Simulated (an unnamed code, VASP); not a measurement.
# InGaSbAs in two plane-wave programs, part 2 of 2

Aim: how closely do two programs agree when they are given the same cell, functional and k mesh? Of the first pair: The structure shown is the start of the unnamed-code relaxation below; VASP solves that cell, so the two are compared at the walk's first step.

VASP 6.6.1 and the unnamed code.

So far: The starting structure; the unnamed code: relaxation, LDA.

**3. VASP: single point, LDA, start cell, pair 1**

Level of this step: LDA; plane waves and PAW (In_d, As, Ga_d, Sb) (VASP).

The same cell, functional (in two slightly different forms), mesh and smearing now go to VASP, with its own data sets.

Lines of VASP's logs that name or quote its potential files are left out.

INCAR

```
SYSTEM = InGaSbAs
PREC = Accurate
ENCUT = 400
EDIFF = 1E-06
NELM = 120
ISMEAR = -1
SIGMA = 0.02
LREAL = .FALSE.
ALGO = Normal
GGA = PW92
NBANDS = 89
LORBIT = 11
LWAVE = .FALSE.
LCHARG = .FALSE.
ISIF = 2
LASPH = .TRUE.
GGA_COMPAT = .FALSE.
KPAR = 4
```

POSCAR

```
InGaSbAs
1.0
    4.2680970000      0.0000000000      0.0000000000
    0.0000000000      4.2680970000      0.0000000000
    0.0000000000      0.0000000000     24.4884000000
In As Ga Sb
4 4 4 4
Direct
    0.0000000000      0.0000000000      0.0000000000
    0.5000000000      0.5000000000      0.1232420248
    0.0000000000      0.0000000000      0.2464840496
    0.5000000000      0.5000000000      0.3697260744
    0.5000000000      0.0000000000      0.0616210124
    0.0000000000      0.5000000000      0.1848630372
    0.5000000000      0.0000000000      0.3081050620
    0.0000000000      0.5000000000      0.4313470868
    0.0000000000      0.0000000000      0.4929680992
    0.5000000000      0.5000000000      0.6197260744
    0.0000000000      0.0000000000      0.7464840496
    0.5000000000      0.5000000000      0.8732420248
    0.5000000000      0.0000000000      0.5563470868
    0.0000000000      0.5000000000      0.6831050620
    0.5000000000      0.0000000000      0.8098630372
    0.0000000000      0.5000000000      0.9366210124
```

KPOINTS

```
Automatic mesh
0
Gamma
6 6 1
0 0 0
```

The projector-augmented-wave data sets are In_d, As, Ga_d and Sb (LDA family, release 64).

The run is started by

```sh
> mpirun -np 4 vasp_std
```

Numbers of over 12 decimals in the logs are rounded to 6 here.

What it wrote:

```text
[banner, memory and clock lines left out]
running    4 mpi-ranks, on    1 nodes
 distrk:  each k-point on    1 cores,    4 groups
 distr:  one band on    1 cores,    1 groups

 POSCAR found type information on POSCAR InAsGaSb
 POSCAR found :  4 types and      16 ions
|                                                                             |
|               ----> ADVICE to this user running VASP <----                  |
|                                                                             |
|     You enforced a specific xc type in the INCAR file but a different       |
|     [... a line on the potential file left out ...]
|     I HOPE YOU KNOW WHAT YOU ARE DOING!                                     |
|                                                                             |

 LDA part: xc-table for (Slater(with rela. corr.)+PW92), standard interpolation
 POSCAR, INCAR and KPOINTS ok, starting setup
 FFT: planning ... GRIDC
 FFT: planning ... GRID_SOFT
 FFT: planning ... GRID
 WAVECAR not read
 entering main loop
       N       E                     dE             d eps       ncg     rms          rms(c)
DAV:   1     0.135984367840E+04    0.13598E+04   -0.51886E+04  2880   0.164E+03
DAV:   2     0.179769586733E+03   -0.11801E+04   -0.11383E+04  3048   0.480E+02
DAV:   3    -0.511550853104E+02   -0.23092E+03   -0.21948E+03  3230   0.202E+02
DAV:   4    -0.710092946402E+02   -0.19854E+02   -0.19399E+02  3535   0.564E+01
DAV:   5    -0.720511359633E+02   -0.10418E+01   -0.10355E+01  4192   0.136E+01    0.128E+01
DAV:   6    -0.706131832672E+02    0.14380E+01   -0.22075E+00  3927   0.108E+01    0.661E+00
DAV:   7    -0.703669843627E+02    0.24620E+00   -0.17098E+00  3999   0.488E+00    0.176E+00
DAV:   8    -0.703436569247E+02    0.23327E-01   -0.16896E-01  3664   0.299E+00    0.994E-01
DAV:   9    -0.703396577068E+02    0.39992E-02   -0.59588E-02  3798   0.125E+00    0.833E-01
DAV:  10    -0.703393368654E+02    0.32084E-03   -0.98801E-03  3832   0.840E-01    0.283E-01
DAV:  11    -0.703392173198E+02    0.11955E-03   -0.13788E-03  3852   0.377E-01    0.772E-02
DAV:  12    -0.703392070940E+02    0.10226E-04   -0.43169E-04  4088   0.120E-01    0.459E-02
DAV:  13    -0.703392116346E+02   -0.45406E-05   -0.81404E-05  4064   0.468E-02    0.261E-02
DAV:  14    -0.703392121343E+02   -0.49971E-06   -0.93093E-06  3320   0.224E-02
   1 F= -.70339212E+02 E0= -.70338393E+02  d E =-.163859E-02
```

Hardware: 4 MPI ranks of Intel Xeon 6975P-C (Granite Rapids), shared host.

From OUTCAR (step 3):

```text
ion  position               nearest neighbor table
   1  0.000  0.000  0.000-   5 2.61   5 2.61  16 2.64  16 2.64
   2  0.500  0.500  0.123-   5 2.61   5 2.61   6 2.61   6 2.61
   3  0.000  0.000  0.246-   6 2.61   6 2.61   7 2.61   7 2.61
   4  0.500  0.500  0.370-   7 2.61   7 2.61   8 2.61   8 2.61
   5  0.500  0.000  0.062-   2 2.61   2 2.61   1 2.61   1 2.61
   6  0.000  0.500  0.185-   3 2.61   3 2.61   2 2.61   2 2.61
   7  0.500  0.000  0.308-   4 2.61   4 2.61   3 2.61   3 2.61
   8  0.000  0.500  0.431-   9 2.61   9 2.61   4 2.61   4 2.61
   9  0.000  0.000  0.493-   8 2.61   8 2.61  13 2.64  13 2.64
  10  0.500  0.500  0.620-  13 2.64  13 2.64  14 2.64  14 2.64
  11  0.000  0.000  0.746-  14 2.64  14 2.64  15 2.64  15 2.64
  12  0.500  0.500  0.873-  15 2.64  15 2.64  16 2.64  16 2.64
  13  0.500  0.000  0.556-  10 2.64  10 2.64   9 2.64   9 2.64
  14  0.000  0.500  0.683-  11 2.64  11 2.64  10 2.64  10 2.64
  15  0.500  0.000  0.810-  12 2.64  12 2.64  11 2.64  11 2.64
  16  0.000  0.500  0.937-   1 2.64   1 2.64  12 2.64  12 2.64

  LATTYP: Found a simple tetragonal cell.
 ALAT       =     4.2680970000
 C/A-ratio  =     5.7375453276

 Subroutine GETGRP returns: Found  4 space group operations
 (whereof  4 operations were pure point group operations)

The static configuration has the point symmetry C_2v.

 Found     16 irreducible k-points:

   k-points           NKPTS =     16   k-points in BZ     NKDIM =     16   number of bands    NBANDS=     89

   dimension x,y,z NGX =    28 NGY =   28 NGZ =  160
   dimension x,y,z NGXF=    56 NGYF=   56 NGZF=  320

   ENCUT  =  400.0 eV  29.40 Ry    5.42 a.u.   6.96  6.96 39.93*2*pi/ulx,y,z

   NELECT =     144.0000    total number of electrons

 k-points in reciprocal lattice and weights: Automatic mesh
   0.00000000  0.00000000  0.00000000       0.028
   0.16666667  0.00000000  0.00000000       0.056
   0.00000000  0.16666667  0.00000000       0.056
   0.33333333  0.00000000  0.00000000       0.056
   0.00000000  0.33333333  0.00000000       0.056
   0.50000000  0.00000000  0.00000000       0.028
   0.00000000  0.50000000  0.00000000       0.028
   0.16666667  0.16666667  0.00000000       0.111
   0.33333333  0.16666667  0.00000000       0.111
[...]
-0.33333333  0.50000000  0.00000000       0.056
   0.50000000  0.50000000  0.00000000       0.028

 average (electrostatic) potential at core
       1 -96.1449       2 -95.9953       3 -95.9759       4 -95.9543       5 -53.0225
       6 -52.9745       7 -52.9663       8 -53.0279       9 -66.8031      10 -66.8580
      11 -66.8698      12 -66.8862      13 -88.6009      14 -88.6439      15 -88.6425
      16 -88.6001

 E-fermi :   4.6750

 k-point     1 :       0.0000    0.0000    0.0000
  band No.  band energies     occupation
    ...
     69       4.0389      2.00000
     70       4.3815      2.00000
     71       4.5441      1.99713
     72       4.6625      1.30343
     73       4.6851      0.75234
     74       5.7019      0.00000
     75       5.8140      0.00000
     76       5.9332      0.00000
     77       6.0661      0.00000
     78       6.2098      0.00000
    ...

 k-point     2 :       0.1667    0.0000    0.0000
  band No.  band energies     occupation
    ...
     68       3.9995      2.00000
     69       4.0472      2.00000
     70       4.0736      2.00000
     71       4.0875      2.00000
     72       4.5831      1.97995
     73       5.5827      0.00000
     74       5.7776      0.00000
     75       5.9726      0.00000
     76       6.1317      0.00000
     77       6.3471      0.00000
    ...

 k-point     3 :       0.0000    0.1667    0.0000
  band No.  band energies     occupation
    ...
     68       4.0050      2.00000
     69       4.0361      2.00000
     70       4.0768      2.00000
     71       4.0843      2.00000
     72       4.5601      1.99361
     73       5.7367      0.00000
     74       5.7913      0.00000
     75       5.9054      0.00000
     76       6.0772      0.00000
     77       6.3075      0.00000
    ...

  Total       -0.7869784      0.4224389     -2.6023992      0.0000000      0.0000000      0.0000000
  in kB       -2.8264701      1.5172095     -9.3466401      0.0000000      0.0000000      0.0000000
  external PRESSURE =      -3.5519669 kB  Pullay stress =       0.0000000 kB

  energy-cutoff  :      400.00
  volume of cell :      446.10
      direct lattice vectors                 reciprocal lattice vectors
     4.268097000  0.000000000  0.000000000     0.234296456  0.000000000  0.000000000
     0.000000000  4.268097000  0.000000000     0.000000000  0.234296456  0.000000000
     0.000000000  0.000000000 24.488400000     0.000000000  0.000000000  0.040835661

 POSITION                                       TOTAL-FORCE (eV/Angst)
 -----------------------------------------------------------------------------------
      0.00000      0.00000      0.00000         0.000000      0.000000      1.116946
      2.13405      2.13405      3.01800         0.000000      0.000000      0.036627
      0.00000      0.00000      6.03600         0.000000      0.000000      0.008755
      2.13405      2.13405      9.05400         0.000000      0.000000      0.046043
      2.13405      0.00000      1.50900         0.000000      0.000000      0.048154
      0.00000      2.13405      4.52700         0.000000      0.000000     -0.017992
      2.13405      0.00000      7.54500         0.000000      0.000000     -0.004602
      0.00000      2.13405     10.56300         0.000000      0.000000      0.961132
      0.00000      0.00000     12.07200         0.000000      0.000000     -0.735318
      2.13405      2.13405     15.17610         0.000000      0.000000     -0.018770
      0.00000      0.00000     18.28020         0.000000      0.000000      0.009391
      2.13405      2.13405     21.38430         0.000000      0.000000     -0.020270
      2.13405      0.00000     13.62405         0.000000      0.000000     -0.047002
      0.00000      2.13405     16.72815         0.000000      0.000000      0.001561
      2.13405      0.00000     19.83225         0.000000      0.000000     -0.014930
      0.00000      2.13405     22.93635         0.000000      0.000000     -1.369726
 -----------------------------------------------------------------------------------
    total drift:                                0.000000      0.000000      0.001675

  FREE ENERGIE OF THE ION-ELECTRON SYSTEM (eV)
  ---------------------------------------------------
  free  energy   TOTEN  =       -70.3392121343 eV

  energy  without entropy=      -70.3375735419  energy(sigma->0) =      -70.33839284

 total charge
# of ion       s       p       d       tot
------------------------------------------
    1        0.881   0.836   9.883  11.600
    2        0.866   0.749   9.886  11.501
    3        0.865   0.749   9.886  11.500
    4        0.866   0.750   9.885  11.501
    5        1.229   1.567   0.023   2.820
    6        1.229   1.569   0.022   2.821
    7        1.230   1.568   0.023   2.820
    8        1.235   1.516   0.021   2.772
    9        0.916   0.703   9.965  11.584
   10        0.922   0.778   9.963  11.663
   11        0.921   0.779   9.963  11.664
   12        0.921   0.776   9.964  11.661
   13        1.140   1.351   0.029   2.520
   14        1.139   1.349   0.030   2.518
   15        1.139   1.351   0.030   2.519
   16        1.136   1.410   0.031   2.576
--------------------------------------------------
tot         16.636  17.801  79.604 114.041

[... 3 further parts left out ...]
```

The gap is under twice the smearing width, so the edge states are partly filled and the run can't tell a small gap from a semimetal.

**4. Side by side**

Known differences besides the potentials themselves: the data sets hold 224 valence electrons in the unnamed code (on its default PAW (the set named soft_2) files) and 144 in VASP; the cutoff is 420 eV in the unnamed code and 400 eV in VASP; VASP's log shows a relativistic correction to its local exchange, the unnamed code's none. Total energies have different zeros and are not compared.

Forces on 7 of the 16 atoms, those with the largest forces and the largest differences (eV/Å; atoms numbered as in POSCAR):

| atom | unnamed code x, y, z | VASP x, y, z |
| --- | --- | --- |
| In1 | 0.000, 0.000, 1.111 | 0.000, 0.000, 1.117 |
| In4 | 0.000, 0.000, 0.044 | 0.000, 0.000, 0.046 |
| As5 | 0.000, 0.000, 0.047 | 0.000, 0.000, 0.048 |
| As8 | 0.000, 0.000, 0.956 | 0.000, 0.000, 0.961 |
| Ga9 | 0.000, 0.000, -0.727 | 0.000, 0.000, -0.735 |
| Sb13 | 0.000, 0.000, -0.046 | 0.000, 0.000, -0.047 |
| Sb16 | 0.000, 0.000, -1.365 | 0.000, 0.000, -1.370 |

The forces differ by 1.8 meV/Å r.m.s., which is 0.6 % of the r.m.s. force of 0.309 eV/Å (both taken over all components).

**5. The unnamed code: relaxation, LDA**

This run makes the geometry at which the two programs are then compared. The cell compared in this pair holds 439.96 Å³, against 446.10 Å³ for the pair before.

The structure compared here is the end of the unnamed-code relaxation.

This is the run of step 2 again, met here at its other cell.

**6. VASP: single point, LDA, cell relaxed in part, pair 2**

The same cell, functional (in two slightly different forms), mesh and smearing now go to VASP, with its own data sets.

Changes to INCAR since step 3:

```diff
@@ -2,3 +2,3 @@
 PREC = Accurate
-ENCUT = 400
+ENCUT = 500
 EDIFF = 1E-06
```

POSCAR

```
InGaSbAs
1.0
    4.2680965312      0.0000000000      0.0000000000
    0.0000000000      4.2680965312      0.0000000000
    0.0000000000      0.0000000000     24.1513963478
In As Ga Sb
4 4 4 4
Direct
    0.0000000000      0.0000000000      0.0017956337
    0.5000000000      0.5000000000      0.1264496068
    0.0000000000      0.0000000000      0.2509156051
    0.5000000000      0.5000000000      0.3752675593
    0.5000000000      0.0000000000      0.0638323353
    0.0000000000      0.5000000000      0.1885203548
    0.5000000000      0.0000000000      0.3130614096
    0.0000000000      0.5000000000      0.4380164168
    0.0000000000      0.0000000000      0.4916988858
    0.5000000000      0.5000000000      0.6167213926
    0.0000000000      0.0000000000      0.7420728680
    0.5000000000      0.5000000000      0.8675799672
    0.5000000000      0.0000000000      0.5542615421
    0.0000000000      0.5000000000      0.6793589827
    0.5000000000      0.0000000000      0.8046310383
    0.0000000000      0.5000000000      0.9295611955
```

KPOINTS is that of step 3.

The run is started by

```sh
> mpirun -np 4 vasp_std
```

What it wrote:

```text
[banner, memory and clock lines left out]
running    4 mpi-ranks, on    1 nodes
[...]
[... a notice as in an earlier step ...]

 LDA part: xc-table for (Slater(with rela. corr.)+PW92), standard interpolation
 POSCAR, INCAR and KPOINTS ok, starting setup
[...]
entering main loop
       N       E                     dE             d eps       ncg     rms          rms(c)
DAV:   1     0.150246902091E+04    0.15025E+04   -0.58331E+04  2952   0.191E+03
DAV:   2     0.234431844187E+03   -0.12680E+04   -0.12256E+04  2952   0.558E+02
DAV:   3    -0.453134098411E+02   -0.27975E+03   -0.26588E+03  3274   0.226E+02
DAV:   4    -0.708851352698E+02   -0.25572E+02   -0.24938E+02  3503   0.644E+01
[...]
DAV:  12    -0.705923919900E+02   -0.20305E-04   -0.38206E-04  4264   0.107E-01    0.552E-02
DAV:  13    -0.705923943643E+02   -0.23744E-05   -0.35300E-05  3816   0.285E-02    0.293E-02
DAV:  14    -0.705923935498E+02    0.81452E-06   -0.38827E-06  2944   0.234E-02
   1 F= -.70592394E+02 E0= -.70591840E+02  d E =-.110727E-02
```

Hardware: 4 MPI ranks of Intel Xeon 6975P-C (Granite Rapids), shared host.

Parts of OUTCAR (step 6):

```text
  Total        1.1780520      0.3129629      0.4663300      0.0000000      0.0000000      0.0000000
  in kB        4.2900696      1.1397059      1.6982173      0.0000000      0.0000000      0.0000000
  external PRESSURE =       2.3759976 kB  Pullay stress =       0.0000000 kB

 POSITION                                       TOTAL-FORCE (eV/Angst)
 -----------------------------------------------------------------------------------
      0.00000      0.00000      0.04337         0.000000      0.000000     -0.005036
      2.13405      2.13405      3.05393         0.000000      0.000000     -0.002146
      0.00000      0.00000      6.05996         0.000000      0.000000     -0.003514
      2.13405      2.13405      9.06324         0.000000      0.000000      0.000718
      2.13405      0.00000      1.54164         0.000000      0.000000      0.002396
      0.00000      2.13405      4.55303         0.000000      0.000000      0.001219
      2.13405      0.00000      7.56087         0.000000      0.000000     -0.000670
      0.00000      2.13405     10.57871         0.000000      0.000000     -0.000861
      0.00000      0.00000     11.87521         0.000000      0.000000     -0.008439
      2.13405      2.13405     14.89468         0.000000      0.000000     -0.000625
      0.00000      0.00000     17.92210         0.000000      0.000000     -0.000275
      2.13405      2.13405     20.95327         0.000000      0.000000     -0.000254
      2.13405      0.00000     13.38619         0.000000      0.000000      0.001579
      0.00000      2.13405     16.40747         0.000000      0.000000      0.003796
      2.13405      0.00000     19.43296         0.000000      0.000000      0.001021
      0.00000      2.13405     22.45020         0.000000      0.000000      0.011092
 -----------------------------------------------------------------------------------
    total drift:                                0.000000     -0.000000     -0.000050

  FREE ENERGIE OF THE ION-ELECTRON SYSTEM (eV)
  ---------------------------------------------------
  free  energy   TOTEN  =       -70.5923935498 eV

  energy  without entropy=      -70.5912862784  energy(sigma->0) =      -70.59183991

[... 1 part as in an earlier step ...]

[... 2 further parts left out ...]
[key lines of the parts left out:]
E-fermi :   4.8976
```

The run ends at a pressure of 0.24 GPa, with forces up to 0.011 eV/Å.

**7. Differences**

What differs besides the data sets and the points named for the pairs above, as far as they apply: the data sets hold 224 valence electrons in the unnamed code (on its default PAW (the set named soft_2) files) and 144 in VASP; the cutoff is 420 eV in the unnamed code and 500 eV in VASP; the unnamed code's pressure holds a Pulay correction, VASP's none. Total energies have different zeros and are not compared.

Compared:

| quantity | unnamed code | VASP | difference |
| --- | --- | --- | --- |
| pressure (GPa) | 0.08 | 0.24 | -0.16 |
| gap on the k mesh (eV) | 0.089 | 0.089 | 0.000 |

The largest component of a force difference here is 7 meV/Å. A gap on the mesh is an upper bound, since the band edges may lie between its points.

**8. Outcome**

* r.m.s. force difference (single point, LDA, start cell, pair 1): 0.59 % of the r.m.s. force
* difference in gap on the k mesh (single point, LDA, cell relaxed in part, pair 2): -2.1e-4 eV

In words: The r.m.s. force difference is 0.59 % of the r.m.s. force (single point, LDA, start cell, pair 1), within the 3 % picked in this series as the mark of a large difference. The data sets hold unlike numbers of valence electrons (224 in the unnamed code and 144 in VASP), so part of the differences may come from the potentials. Such differences can come from data sets, numerical settings and the points named under the comparisons, not from the functional's error against experiment.

[Lines on the potential files, build, host, timing and source positions are cut from VASP's logs without a mark.]

[Logs are printed without paths, hosts, clocks, repeated set-up lines and the standing remarks that a program may print on its own settings, such as how far it seeks lower states.]

[Hosts, paths, dates, database ids (printed as entryN), source tags and the programs' standing remarks are cut or masked in the printed files.]

[VASP runs that did not converge can be left out without a line of their own.]
